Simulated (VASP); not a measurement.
Method: optB88-vdW, VASP's PBE PAW potentials (set 64) (plane waves; VASP).

Input for VASP

**POSCAR**
```
EuS
1
    0.0000000000     2.9250206277     2.9250206277
    2.9250206277     0.0000000000     2.9250206277
    2.9250206277     2.9250206277     0.0000000000
Eu S
1 1
Direct
  0.0000000000   0.0000000000   0.0000000000
  0.5000000000   0.5000000000   0.5000000000
```

### KPOINTS
```
Automatic mesh
0
Gamma
8 8 8
0 0 0
```

INCAR:
```
AGGAC = 0.0
ALGO = Normal
EDIFF = 1E-7
ENCUT = 520
GGA = BO
ISIF = 2
ISMEAR = 0
LASPH = .TRUE.
LCHARG = .FALSE.
LMAXMIX = 6
LREAL = .FALSE.
LUSE_VDW = .TRUE.
LWAVE = .FALSE.
NELM = 100
PARAM1 = 0.1833333333
PARAM2 = 0.22
PREC = Accurate
SIGMA = 0.05
SYSTEM = EuS
```

POTCAR, in this order: Eu_2 S (PBE.64 set). Program: vasp_std.

What VASP printed:

File OUTCAR:
```
 ion  position               nearest neighbor table
   1  0.000  0.000  0.000-   2 2.93   2 2.93   2 2.93   2 2.93   2 2.93   2 2.93
   2  0.500  0.500  0.500-   1 2.93   1 2.93   1 2.93   1 2.93   1 2.93   1 2.93
  LATTYP: Found a face centered cubic cell.
 ALAT       =     5.8500412554
 Subroutine PRICEL returns:
 Original cell was already a primitive cell.
 Subroutine GETGRP returns: Found 48 space group operations
The static configuration has the point symmetry O_h .
The dynamic configuration has the point symmetry O_h .
 Subroutine INISYM returns: Found 48 space group operations
 Subroutine IBZKPT returns following result:
 Found     29 irreducible k-points:

 Following reciprocal coordinates:
            Coordinates               Weight
  0.000000  0.000000  0.000000      1.000000
  0.125000  0.000000  0.000000      8.000000
  0.250000  0.000000  0.000000      8.000000
  0.375000  0.000000  0.000000      8.000000
  0.500000  0.000000  0.000000      4.000000
  0.125000  0.125000  0.000000      6.000000
  0.250000  0.125000  0.000000     24.000000
  0.375000  0.125000  0.000000     24.000000
  0.500000  0.125000  0.000000     24.000000
...
```

File OSZICAR:
```
       N       E                     dE             d eps       ncg     rms          rms(c)
DAV:   1     0.799406632098E+02    0.79941E+02   -0.58474E+03   662   0.111E+03
DAV:   2    -0.437635211973E+00   -0.80378E+02   -0.76294E+02   935   0.303E+02
DAV:   3    -0.712572035172E+01   -0.66881E+01   -0.65719E+01  1041   0.673E+01
DAV:   4    -0.723098953014E+01   -0.10527E+00   -0.10503E+00  1036   0.770E+00
DAV:   5    -0.723318019538E+01   -0.21907E-02   -0.21901E-02  1042   0.954E-01    0.138E+01
DAV:   6    -0.686286469352E+01    0.37032E+00   -0.11512E+00  1028   0.620E+00    0.983E+00
DAV:   7    -0.687137272972E+01   -0.85080E-02   -0.18954E-01  1105   0.286E+00    0.373E+00
DAV:   8    -0.687331981456E+01   -0.19471E-02   -0.24791E-02   960   0.112E+00    0.183E-01
DAV:   9    -0.687350181687E+01   -0.18200E-03   -0.10295E-03   878   0.274E-01    0.100E-01
DAV:  10    -0.687370622806E+01   -0.20441E-03   -0.35822E-04   823   0.130E-01    0.748E-02
DAV:  11    -0.687369944758E+01    0.67805E-05   -0.11320E-04  1017   0.760E-02    0.171E-02
DAV:  12    -0.687370042823E+01   -0.98065E-06   -0.34849E-06   819   0.163E-02    0.168E-02
DAV:  13    -0.687370047032E+01   -0.42090E-07   -0.84336E-07  1073   0.859E-03
   1 F= -.68737005E+01 E0= -.68737005E+01  d E =-.324610E-12
```

OUTCAR:
```
------------------------ aborting loop because EDIFF is reached ----------------------------------------
  FORCE on cell =-STRESS in cart. coord.  units (eV):
  Direction    XX          YY          ZZ          XY          YZ          ZX
  --------------------------------------------------------------------------------------
  Total       -0.0006545     -0.0006545     -0.0006545      0.0000000      0.0000000      0.0000000
  in kB       -0.0209495     -0.0209495     -0.0209495      0.0000000      0.0000000      0.0000000
  external PRESSURE =      -0.0209495 kB  Pullay stress =       0.0000000 kB
  volume of cell :       50.05
      direct lattice vectors                 reciprocal lattice vectors
     0.000000000  2.925020628  2.925020628    -0.170938965  0.170938965  0.170938965
     2.925020628  0.000000000  2.925020628     0.170938965 -0.170938965  0.170938965
     2.925020628  2.925020628  0.000000000     0.170938965  0.170938965 -0.170938965
  FREE ENERGIE OF THE ION-ELECTRON SYSTEM (eV)
  ---------------------------------------------------
  free  energy   TOTEN  =        -6.8737004703 eV

  energy  without entropy=       -6.8737004703  energy(sigma->0) =       -6.87370047
```
(Selected blocks of OUTCAR.)

The 4f electrons are frozen in the core of the lanthanide potential, so 4f levels, which can set the real gap, and their magnetism are missing.

The compound is EuS in the rock salt structure. It was relaxed first, which changed the volume by -6 %.
